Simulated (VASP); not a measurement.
Level of theory: PBEsol GGA with spin-orbit coupling, VASP's PBE PAW potentials (set 64) (plane waves; VASP).

VASP input:

INCAR:
```
LORBIT=11   ! lm-projected
ISIF=2
NELM=100
ENCUT=300
SYSTEM=Zr2Al
MAGMOM=0.0 0.0 0.0 0.0 0.0 0.0 0.0 0.0 0.0 0.0 0.0 0.0 0.0 0.0 0.0 0.0 0.0 0.0
SIGMA=0.1   ! width (eV)
GGA_COMPAT=F
LCHARG=F
PREC=Accurate
ISMEAR=0
LSORBIT=T
GGA=PS
LREAL=F
ALGO=Normal   ! blocked Davidson
LWAVE=F
LNONCOLLINEAR=T
LMAXMIX=4
LASPH=T   ! aspherical one-centre terms
EDIFF=1E-6
```

KPOINTS:
```
Automatic mesh
0
Gamma
5 5 5
0 0 0
```

POSCAR:
```
Zr2Al
1
   -3.4032470000     3.4032470000     2.6726530000
    3.4032470000    -3.4032470000     2.6726530000
    3.4032470000     3.4032470000    -2.6726530000
Zr Al
4 2
Direct
  0.3486000000   0.1514000000   0.5000000000
  0.6514000000   0.8486000000   0.5000000000
  0.1514000000   0.6514000000   0.8028000000
  0.8486000000   0.3486000000   0.1972000000
  0.2500000000   0.2500000000   0.0000000000
  0.7500000000   0.7500000000   0.0000000000
```

POTCAR, in this order: Zr_sv Al (PBE.64 set). Program: vasp_ncl.

At this cut-off the stress carries a Pulay error, which pulls relaxed volumes low.

### Question
What does the run give for the energy per atom (σ→0), pressure, band gap (on the k-mesh)?

### Answer

```yaml
energy per atom (σ→0): -7.769 eV/atom
band gap (on the k-mesh): none (metal, semimetal or under 0.01 eV)
pressure: -1.59 GPa
```

**OSZICAR**
```
...
DAV:   8    -0.466341939139E+02    0.13403E-01   -0.15253E-01  3056   0.167E+00    0.107E+00
DAV:   9    -0.466326691623E+02    0.15248E-02   -0.17289E-02  2904   0.722E-01    0.577E-01
DAV:  10    -0.466327297787E+02   -0.60616E-04   -0.18175E-03  3224   0.262E-01    0.151E-01
DAV:  11    -0.466326629259E+02    0.66853E-04   -0.56314E-04  2960   0.130E-01    0.329E-02
DAV:  12    -0.466326547708E+02    0.81550E-05   -0.78604E-05  2688   0.442E-02    0.173E-02
DAV:  13    -0.466326524840E+02    0.22868E-05   -0.79987E-06  2936   0.118E-02    0.430E-03
DAV:  14    -0.466326531944E+02   -0.71037E-06   -0.79909E-07  1688   0.592E-03
   1 F= -.46632653E+02 E0= -.46614090E+02  d E =-.371257E-01  mag=     0.0000    -0.0000    -0.0000
```

The structure comes from a computed database's Zr2Al entry (I4/mcm); how it stands against other phases isn't given here. The cell was not relaxed at this level. The run is one of a series of settings (GGA_COMPAT = .FALSE., LNONCOLLINEAR = .TRUE., LSORBIT = .TRUE., MAGMOM = 0.0 0.0 0.0 0.0 0.0 0.0 0.0 0.0 0.0 0.0 0.0 0.0 0.0 0.0 0.0 0.0 0.0 0.0, program vasp_ncl against the base run), some of them coarse on purpose.
